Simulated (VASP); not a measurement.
OSZICAR of a VASP run on AlP:

OSZICAR:
```
...
DAV:   8    -0.805013033971E+02   -0.52598E-04   -0.56356E-05   804   0.249E-02    0.403E-02
DAV:   9    -0.805013320675E+02   -0.28670E-04   -0.75212E-06   564   0.111E-02    0.317E-02
DAV:  10    -0.805013845706E+02   -0.52503E-04   -0.26002E-05   608   0.174E-02    0.793E-03
DAV:  11    -0.805014117382E+02   -0.27168E-04   -0.68959E-06   560   0.106E-02    0.900E-03
DAV:  12    -0.805014257671E+02   -0.14029E-04   -0.18159E-06   503   0.552E-03    0.580E-03
DAV:  13    -0.805014565898E+02   -0.30823E-04   -0.59788E-06   538   0.806E-03    0.463E-03
DAV:  14    -0.805014604548E+02   -0.38651E-05   -0.11223E-06   482   0.443E-03
   5 F= -.80501460E+02 E0= -.80501460E+02  d E =-.458111E+00
       N       E                     dE             d eps       ncg     rms          rms(c)
DAV:   1    -0.805227660056E+02   -0.21309E-01   -0.38762E+00   738   0.714E+00    0.110E+00
DAV:   2    -0.805461891219E+02   -0.23423E-01   -0.29841E-01   900   0.215E+00    0.444E-01
DAV:   3    -0.805447519130E+02    0.14372E-02   -0.88347E-03   988   0.428E-01    0.315E-01
DAV:   4    -0.805441642700E+02    0.58764E-03   -0.35164E-03   900   0.228E-01    0.159E-01
DAV:   5    -0.805443162726E+02   -0.15200E-03   -0.10161E-03   939   0.121E-01    0.774E-02
DAV:   6    -0.805443500370E+02   -0.33764E-04   -0.84549E-05   940   0.338E-02    0.590E-02
DAV:   7    -0.805443524159E+02   -0.23789E-05   -0.45188E-05   788   0.251E-02
   6 F= -.80544352E+02 E0= -.80544352E+02  d E =-.428920E-01
       N       E                     dE             d eps       ncg     rms          rms(c)
DAV:   1    -0.805449459761E+02   -0.59594E-03   -0.63377E-02   738   0.908E-01    0.143E-01
DAV:   2    -0.805452982022E+02   -0.35223E-03   -0.46208E-03   900   0.269E-01    0.570E-02
DAV:   3    -0.805452771593E+02    0.21043E-04   -0.15292E-04  1012   0.554E-02    0.370E-02
DAV:   4    -0.805452688737E+02    0.82856E-05   -0.54385E-05   882   0.287E-02
   7 F= -.80545269E+02 E0= -.80545269E+02  d E =-.438084E-01
       N       E                     dE             d eps       ncg     rms          rms(c)
DAV:   1    -0.805593321770E+02   -0.14055E-01   -0.35183E-01   738   0.232E+00    0.308E-01
DAV:   2    -0.805610869404E+02   -0.17548E-02   -0.21948E-02   900   0.604E-01    0.146E-01
DAV:   3    -0.805610966374E+02   -0.96970E-05   -0.11460E-03  1116   0.148E-01    0.110E-01
DAV:   4    -0.805610728474E+02    0.23790E-04   -0.21318E-04   916   0.557E-02    0.675E-02
DAV:   5    -0.805610762828E+02   -0.34353E-05   -0.54868E-05   900   0.316E-02
   8 F= -.80561076E+02 E0= -.80561076E+02  d E =-.158074E-01
       N       E                     dE             d eps       ncg     rms          rms(c)
DAV:   1    -0.805639756634E+02   -0.29028E-02   -0.78681E-01   738   0.348E+00    0.473E-01
DAV:   2    -0.805678932371E+02   -0.39176E-02   -0.49058E-02   900   0.900E-01    0.214E-01
DAV:   3    -0.805679344602E+02   -0.41223E-04   -0.25457E-03  1116   0.222E-01    0.159E-01
DAV:   4    -0.805678931742E+02    0.41286E-04   -0.48393E-04   916   0.838E-02    0.970E-02
DAV:   5    -0.805679067426E+02   -0.13568E-04   -0.12141E-04   932   0.465E-02    0.481E-02
DAV:   6    -0.805679235310E+02   -0.16788E-04   -0.78183E-05   948   0.367E-02    0.318E-02
DAV:   7    -0.805679259354E+02   -0.24044E-05   -0.50135E-05   788   0.272E-02
   9 F= -.80567926E+02 E0= -.80567926E+02  d E =-.226571E-01
       N       E                     dE             d eps       ncg     rms          rms(c)
DAV:   1    -0.805756063762E+02   -0.76828E-02   -0.19889E-01   738   0.172E+00    0.238E-01
DAV:   2    -0.805765625025E+02   -0.95613E-03   -0.12006E-02   898   0.467E-01    0.108E-01
DAV:   3    -0.805765755560E+02   -0.13053E-04   -0.77238E-04  1132   0.114E-01    0.739E-02
DAV:   4    -0.805765660040E+02    0.95520E-05   -0.73010E-05   876   0.358E-02
  10 F= -.80576566E+02 E0= -.80576566E+02  d E =-.864007E-02
       N       E                     dE             d eps       ncg     rms          rms(c)
DAV:   1    -0.805791985032E+02   -0.26229E-02   -0.67735E-01   738   0.317E+00    0.436E-01
DAV:   2    -0.805823818915E+02   -0.31834E-02   -0.40252E-02   899   0.859E-01    0.201E-01
DAV:   3    -0.805824328699E+02   -0.50978E-04   -0.26514E-03  1092   0.212E-01    0.138E-01
DAV:   4    -0.805823955888E+02    0.37281E-04   -0.25165E-04   900   0.673E-02    0.850E-02
DAV:   5    -0.805824328604E+02   -0.37272E-04   -0.23621E-04   908   0.559E-02    0.382E-02
DAV:   6    -0.805824474684E+02   -0.14608E-04   -0.35995E-05   700   0.240E-02    0.335E-02
DAV:   7    -0.805824468624E+02    0.60601E-06   -0.10393E-05   508   0.149E-02
  11 F= -.80582447E+02 E0= -.80582447E+02  d E =-.145209E-01
       N       E                     dE             d eps       ncg     rms          rms(c)
DAV:   1    -0.805852638345E+02   -0.28164E-02   -0.56853E-02   740   0.877E-01    0.147E-01
DAV:   2    -0.805856380632E+02   -0.37423E-03   -0.45527E-03   916   0.261E-01    0.564E-02
DAV:   3    -0.805856148059E+02    0.23257E-04   -0.12784E-04   964   0.515E-02    0.394E-02
DAV:   4    -0.805856050002E+02    0.98056E-05   -0.44050E-05   852   0.241E-02
  12 F= -.80585605E+02 E0= -.80585605E+02  d E =-.315814E-02
       N       E                     dE             d eps       ncg     rms          rms(c)
DAV:   1    -0.805865575285E+02   -0.94272E-03   -0.10635E-01   739   0.120E+00    0.204E-01
DAV:   2    -0.805872390543E+02   -0.68153E-03   -0.84718E-03   916   0.356E-01    0.781E-02
DAV:   3    -0.805871914151E+02    0.47639E-04   -0.23684E-04   964   0.707E-02    0.530E-02
DAV:   4    -0.805871699943E+02    0.21421E-04   -0.88561E-05   892   0.342E-02    0.282E-02
DAV:   5    -0.805871704127E+02   -0.41834E-06   -0.21448E-05   580   0.192E-02
  13 F= -.80587170E+02 E0= -.80587170E+02  d E =-.472355E-02
       N       E                     dE             d eps       ncg     rms          rms(c)
DAV:   1    -0.805890717195E+02   -0.19017E-02   -0.62565E-02   740   0.916E-01    0.141E-01
DAV:   2    -0.805894527390E+02   -0.38102E-03   -0.45643E-03   907   0.266E-01    0.548E-02
DAV:   3    -0.805894332913E+02    0.19448E-04   -0.12123E-04  1020   0.525E-02    0.404E-02
DAV:   4    -0.805894234511E+02    0.98402E-05   -0.57298E-05   890   0.283E-02
  14 F= -.80589423E+02 E0= -.80589423E+02  d E =-.225304E-02
       N       E                     dE             d eps       ncg     rms          rms(c)
DAV:   1    -0.805899090380E+02   -0.47575E-03   -0.22608E-01   738   0.174E+00    0.266E-01
DAV:   2    -0.805912856727E+02   -0.13766E-02   -0.16228E-02   915   0.503E-01    0.107E-01
DAV:   3    -0.805912050462E+02    0.80626E-04   -0.38919E-04   988   0.958E-02    0.799E-02
DAV:   4    -0.805911673616E+02    0.37685E-04   -0.23326E-04   908   0.564E-02    0.424E-02
DAV:   5    -0.805911729646E+02   -0.56030E-05   -0.54396E-05   852   0.290E-02
  15 F= -.80591173E+02 E0= -.80591173E+02  d E =-.400255E-02
       N       E                     dE             d eps       ncg     rms          rms(c)
DAV:   1    -0.805920328962E+02   -0.86553E-03   -0.73245E-02   738   0.100E+00    0.161E-01
DAV:   2    -0.805925142927E+02   -0.48140E-03   -0.55158E-03   900   0.294E-01    0.627E-02
DAV:   3    -0.805924896921E+02    0.24601E-04   -0.13728E-04   996   0.593E-02    0.457E-02
DAV:   4    -0.805924804255E+02    0.92666E-05   -0.84113E-05   900   0.344E-02
  16 F= -.80592480E+02 E0= -.80592480E+02  d E =-.130746E-02
       N       E                     dE             d eps       ncg     rms          rms(c)
DAV:   1    -0.805925428497E+02   -0.53158E-04   -0.12095E-02   742   0.408E-01    0.677E-02
DAV:   2    -0.805926178646E+02   -0.75015E-04   -0.87324E-04   900   0.117E-01    0.301E-02
DAV:   3    -0.805926143631E+02    0.35015E-05   -0.21901E-05   651   0.252E-02    0.194E-02
DAV:   4    -0.805926137849E+02    0.57828E-06   -0.20472E-05   562   0.198E-02
  17 F= -.80592614E+02 E0= -.80592614E+02  d E =-.144082E-02
       N       E                     dE             d eps       ncg     rms          rms(c)
DAV:   1    -0.805930089633E+02   -0.39460E-03   -0.48077E-02   740   0.782E-01    0.114E-01
DAV:   2    -0.805932888024E+02   -0.27984E-03   -0.33469E-03   908   0.230E-01    0.492E-02
DAV:   3    -0.805932764170E+02    0.12385E-04   -0.13866E-04  1052   0.517E-02    0.360E-02
DAV:   4    -0.805932670625E+02    0.93545E-05   -0.25825E-05   636   0.204E-02
  18 F= -.80593267E+02 E0= -.80593267E+02  d E =-.653278E-03
       N       E                     dE             d eps       ncg     rms          rms(c)
DAV:   1    -0.805932707033E+02    0.57138E-05   -0.17971E-02   740   0.479E-01    0.699E-02
DAV:   2    -0.805933689005E+02   -0.98197E-04   -0.12005E-03   908   0.138E-01    0.314E-02
DAV:   3    -0.805933640897E+02    0.48108E-05   -0.49357E-05   860   0.315E-02    0.217E-02
DAV:   4    -0.805933608233E+02    0.32664E-05   -0.11622E-05   524   0.145E-02
  19 F= -.80593361E+02 E0= -.80593361E+02  d E =-.747038E-03
       N       E                     dE             d eps       ncg     rms          rms(c)
DAV:   1    -0.805936811390E+02   -0.31705E-03   -0.36551E-02   740   0.667E-01    0.930E-02
DAV:   2    -0.805938778569E+02   -0.19672E-03   -0.23157E-03   900   0.188E-01    0.391E-02
DAV:   3    -0.805938697982E+02    0.80587E-05   -0.70120E-05   924   0.397E-02    0.292E-02
DAV:   4    -0.805938661158E+02    0.36824E-05   -0.21826E-05   660   0.182E-02
  20 F= -.80593866E+02 E0= -.80593866E+02  d E =-.505293E-03
```

Task: Which electronic solver shows in the log?

Result: It is blocked Davidson (ALGO = Normal, or the opening steps of other solvers). The INCAR had ALGO = Normal.

Task: Can the final energy be trusted as converged?

Result: The calculation finished and met its thresholds. It stopped with EDIFF = 1E-5, NELM = 100, NSW = 50 and EDIFFG = -0.03 after 20 ionic steps (PBE GGA, plane waves, VASP's PBE PAW potentials (set 64)).

The cell is a thin slab with vacuum, built from AlP (zinc blende): (110) face.
